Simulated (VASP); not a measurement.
# NiSe₂ in VASP 6.6.1, single-point calculation

INCAR

```
LDAUJ = 0 0
LREAL = .FALSE.
PREC = Accurate
LDAUU = 4.0 0
LDAUTYPE = 2
LDAU = .TRUE.
LWAVE = .FALSE.
GGA = PS
NELM = 86
LDAUL = 2 -1
LMAXMIX = 4
LASPH = .TRUE.
ISIF = 2
IBRION = -1
SIGMA = 0.02
NSW = 0
NBANDS = 18
ISMEAR = -1
LCHARG = .FALSE.
EDIFF = 1E-7
ENCUT = 350
```

KPOINTS

```
KPOINTS created by Atomic Simulation Environment
0
Gamma
8 8 8
0 0 0
```

POSCAR

```
Ni Se
 1.0000000000000000
     0.0000000000000000    3.0028279742594504    3.0028279742594504
     3.0028279742594504    0.0000000000000000    3.0028279742594504
     3.0028279742594504    3.0028279742594504    0.0000000000000000
 Ni  Se
   1   2
Cartesian
 -0.0000000000000000  0.0000000000000000  0.0000000000000000
  1.5014139871297252  1.5014139871297252  1.5014139871297252
  4.5042419613891758  4.5042419613891758  4.5042419613891758
```

The recommended PBE PAW datasets give the neutral cell 22 valence electrons.

Command

```
mpirun -np 1 vasp_std
```

OSZICAR

```
N       E                     dE             d eps       ncg     rms          rms(c)
DAV:   1     0.103053215252E+03    0.10305E+03   -0.77201E+03  1052   0.878E+02
DAV:   2    -0.444013806013E+01   -0.10749E+03   -0.10271E+03  1144   0.210E+02
DAV:   3    -0.114695549435E+02   -0.70294E+01   -0.68921E+01  1282   0.613E+01
DAV:   4    -0.115610805434E+02   -0.91526E-01   -0.91333E-01  1214   0.694E+00
DAV:   5    -0.115625166461E+02   -0.14361E-02   -0.14360E-02  1298   0.892E-01    0.950E+00
DAV:   6    -0.125406556743E+02   -0.97814E+00   -0.82008E+00  1116   0.483E+01    0.110E+01
DAV:   7    -0.113323360310E+02    0.12083E+01   -0.34994E+00  1112   0.399E+01    0.380E+00
DAV:   8    -0.113545452933E+02   -0.22209E-01   -0.28818E-01  1414   0.525E+00    0.167E+00
DAV:   9    -0.113325428242E+02    0.22002E-01   -0.74854E-02  1194   0.402E+00    0.491E-01
DAV:  10    -0.113314935860E+02    0.10492E-02   -0.40120E-03  1444   0.495E-01    0.269E-01
DAV:  11    -0.113311530718E+02    0.34051E-03   -0.26435E-03  1584   0.600E-01    0.519E-02
DAV:  12    -0.113311816424E+02   -0.28571E-04   -0.23720E-04  1116   0.118E-01    0.400E-02
DAV:  13    -0.113311714901E+02    0.10152E-04   -0.27810E-05  1310   0.638E-02    0.741E-03
DAV:  14    -0.113311716080E+02   -0.11795E-06   -0.67500E-06  1566   0.191E-02    0.344E-03
DAV:  15    -0.113311716851E+02   -0.77033E-07   -0.57717E-07  1232   0.800E-03
   1 F= -.11331172E+02 E0= -.11329285E+02  d E =-.377242E-02
```

From OUTCAR

```
k-points           NKPTS =     29   k-points in BZ     NKDIM =     29   number of bands    NBANDS=     18

   NELECT =      22.0000    total number of electrons

   dimension x,y,z NGX =    28 NGY =   28 NGZ =   28
   dimension x,y,z NGXF=    56 NGYF=   56 NGZF=   56

  energy-cutoff  :      350.00
  volume of cell :       54.15
      direct lattice vectors                 reciprocal lattice vectors
     0.000000000  3.002827974  3.002827974    -0.166509705  0.166509705  0.166509705
     3.002827974  0.000000000  3.002827974     0.166509705 -0.166509705  0.166509705
     3.002827974  3.002827974  0.000000000     0.166509705  0.166509705 -0.166509705

 k-points in reciprocal lattice and weights: KPOINTS created by Atomic Simulation Env
   0.00000000  0.00000000  0.00000000       0.002
   0.12500000  0.00000000  0.00000000       0.016
   0.25000000  0.00000000  0.00000000       0.016
   0.37500000  0.00000000  0.00000000       0.016
   0.50000000  0.00000000  0.00000000       0.008
   0.12500000  0.12500000  0.00000000       0.012
   0.25000000  0.12500000  0.00000000       0.047
   0.37500000  0.12500000  0.00000000       0.047
   ...

 E-fermi :   6.0632

 k-point     1 :       0.0000    0.0000    0.0000
  band No.  band energies     occupation
      1      -9.9150      2.00000
      2      -5.1163      2.00000
      3       0.8468      2.00000
      4       0.8468      2.00000
      5       0.8468      2.00000
      6       3.5041      2.00000
      7       3.5041      2.00000
      8       5.7372      2.00000
      9       5.7372      2.00000
     10       5.7372      2.00000
     11       5.8180      1.99999
     12       5.8180      1.99999
     13       5.8180      1.99999
     14       9.7364      0.00000
     15       9.7364      0.00000
     16       9.7364      0.00000
     17      10.2593      0.00000
     18      13.2068      0.00000

 k-point     2 :       0.1250    0.0000    0.0000
  band No.  band energies     occupation
      1      -9.7732      2.00000
      2      -5.3963      2.00000
      3       0.9244      2.00000
      4       0.9244      2.00000
      5       1.1390      2.00000
      6       3.4175      2.00000
      7       3.4175      2.00000
      8       4.6389      2.00000
      9       5.2385      2.00000
     10       5.2385      2.00000
     11       5.9235      1.99815
     12       5.9882      1.95403
     13       5.9882      1.95403
     14       9.9089      0.00000
     15      10.1422      0.00000
     16      10.1422      0.00000
     17      11.2214      0.00000
     18      13.7676      0.00000

 k-point     3 :       0.2500    0.0000    0.0000
  band No.  band energies     occupation
      1      -9.3595      2.00000
      2      -6.0916      2.00000
      3       1.1445      2.00000
      4       1.1445      2.00000
      5       1.7790      2.00000
      6       3.2063      2.00000
      7       3.2063      2.00000
      8       3.3976      2.00000
      9       4.5221      2.00000
     10       4.5221      2.00000
     11       5.3781      2.00000
     12       5.9959      1.93300
     13       5.9959      1.93300
     14      10.4535      0.00000
     15      11.2256      0.00000
     16      11.2256      0.00000
     17      13.1631      0.00000
     18      15.2393      0.00000

 ...

  Total       -1.9656217     -1.9656217     -1.9656217     -0.0000000      0.0000000      0.0000000
  in kB      -58.1552827    -58.1552827    -58.1552827     -0.0000000      0.0000000      0.0000000
  external PRESSURE =     -58.1552827 kB  Pullay stress =       0.0000000 kB

 POSITION                                       TOTAL-FORCE (eV/Angst)
 -----------------------------------------------------------------------------------
      0.00000      0.00000      0.00000         0.000000     -0.000000     -0.000000
      1.50141      1.50141      1.50141        -0.000000     -0.000000     -0.000000
      4.50424      4.50424      4.50424         0.000000      0.000000      0.000000
 -----------------------------------------------------------------------------------
    total drift:                               -0.000000     -0.000000      0.000000

  FREE ENERGIE OF THE ION-ELECTRON SYSTEM (eV)
  ---------------------------------------------------
  free  energy   TOTEN  =       -11.3311716851 eV

  energy  without entropy=      -11.3273992647  energy(sigma->0) =      -11.32928547
```

It converged. Results: gap between bands v and c on the k mesh -2.13 eV (bands overlap: a metal); least direct gap on the k mesh 0.00 eV; pressure -5.8 GPa. Band v is the last that the valence electrons fill when counted band by band, and c is the next.

On sound settings PBEsol gives a gap of -1.97 eV on its mesh and a pressure of -3.5 GPa for the intended cell.

The run took about 24 s on one core of a shared host (Intel Xeon Platinum 8488C) and held 0.16 GiB at most.
